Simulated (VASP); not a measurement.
Method: PBE GGA, VASP's PBE PAW potentials (set 64) (plane waves; VASP).

A VASP calculation is set up with these files.

### KPOINTS
```
Automatic mesh
0
Gamma
1 1 1
0 0 0
```

File POSCAR:
```
HfS2
3.6051180
  1.0000000000   0.0000000000   0.0000000000
 -0.5000002774   0.8660254671   0.0000000000
  0.0000000000   0.0000000000   4.6982972541
Hf S
1 2
Cart
  0.0000000000   0.0000000000   2.3491486270
 -0.0000006849   0.5773506001   2.7566131547
  0.5000004075   0.2886748670   1.9416840994
```

**INCAR**
```
# general
SYSTEM =HfS2
PREC   =Accurate
ENCUT  =300
LREAL  =F
LASPH  =T

# electronic loop
EDIFF  =1E-6
NELM   =100
ALGO   =Normal
LMAXMIX=6

# smearing
ISMEAR =-1
SIGMA  =0.1

# functional
GGA    =PE

# ions
ISIF   =2

# output
LWAVE  =F
LCHARG =F
```

POTCAR, in this order: Hf_pv S (PBE.64 set). Program: vasp_std.

Output of the run:

OSZICAR:
```
       N       E                     dE             d eps       ncg     rms          rms(c)
DAV:   1     0.901062183756E+02    0.90106E+02   -0.73542E+03    38   0.649E+02
DAV:   2    -0.811353796338E+01   -0.98220E+02   -0.97763E+02    37   0.184E+02
DAV:   3    -0.189351538269E+02   -0.10822E+02   -0.10779E+02    44   0.571E+01
DAV:   4    -0.191147560462E+02   -0.17960E+00   -0.17948E+00    38   0.903E+00
DAV:   5    -0.191166974188E+02   -0.19414E-02   -0.19412E-02    44   0.781E-01    0.260E+01
DAV:   6    -0.163315164838E+02    0.27852E+01   -0.73910E+00    37   0.139E+01    0.192E+01
DAV:   7    -0.161662933040E+02    0.16522E+00   -0.26253E+00    45   0.911E+00    0.875E+00
DAV:   8    -0.161904670199E+02   -0.24174E-01   -0.39283E-01    37   0.352E+00    0.149E+00
DAV:   9    -0.161846912506E+02    0.57758E-02   -0.29366E-02    45   0.101E+00    0.105E+00
DAV:  10    -0.161842462272E+02    0.44502E-03   -0.11017E-02    44   0.562E-01    0.307E-01
DAV:  11    -0.161842792404E+02   -0.33013E-04   -0.21816E-03    37   0.289E-01    0.175E-01
DAV:  12    -0.161842797886E+02   -0.54819E-06   -0.13676E-04    52   0.615E-02    0.584E-02
DAV:  13    -0.161842904438E+02   -0.10655E-04   -0.82550E-05    37   0.462E-02    0.885E-02
DAV:  14    -0.161843024099E+02   -0.11966E-04   -0.25803E-05    38   0.255E-02    0.566E-03
DAV:  15    -0.161843186430E+02   -0.16233E-04   -0.28122E-06    30   0.794E-03    0.280E-03
DAV:  16    -0.161843385257E+02   -0.19883E-04   -0.44043E-06    44   0.677E-03    0.319E-03
DAV:  17    -0.161843494886E+02   -0.10963E-04   -0.20336E-06    29   0.400E-03    0.293E-03
DAV:  18    -0.161843543794E+02   -0.48908E-05   -0.97164E-07    36   0.293E-03    0.910E-04
DAV:  19    -0.161843559420E+02   -0.15625E-05   -0.27309E-07    29   0.185E-03    0.718E-04
DAV:  20    -0.161843567427E+02   -0.80073E-06   -0.18240E-07    29   0.124E-03
   1 F= -.16184357E+02 E0= -.16183863E+02  d E =-.987801E-03
```

**OUTCAR**
```
------------------------ aborting loop because EDIFF is reached ----------------------------------------
  FORCE on cell =-STRESS in cart. coord.  units (eV):
  Direction    XX          YY          ZZ          XY          YZ          ZX
  --------------------------------------------------------------------------------------
  Total       12.3917370     12.3917388     -7.9233964     -0.0000040      0.0000000     -0.0000000
  in kB      104.1389424    104.1389576    -66.5874460     -0.0000334      0.0000000     -0.0000000
  external PRESSURE =      47.2301513 kB  Pullay stress =       0.0000000 kB
  volume of cell :      190.65
      direct lattice vectors                 reciprocal lattice vectors
     3.605118000  0.000000000  0.000000000     0.277383431  0.160147476  0.000000000
    -1.802560000  3.122124000  0.000000000     0.000000000  0.320294774  0.000000000
     0.000000000  0.000000000 16.937916000     0.000000000  0.000000000  0.059039140
  FREE ENERGIE OF THE ION-ELECTRON SYSTEM (eV)
  ---------------------------------------------------
  free  energy   TOTEN  =       -16.1843567427 eV

  energy  without entropy=      -16.1833689416  energy(sigma->0) =      -16.18386284
```
(Selected blocks of OUTCAR.)

At this cut-off the stress carries a Pulay error, which pulls relaxed volumes low. The cell holds a wide vacuum, so values per volume refer to the whole cell.

The cell is a sheet with vacuum, built from a generated structure.
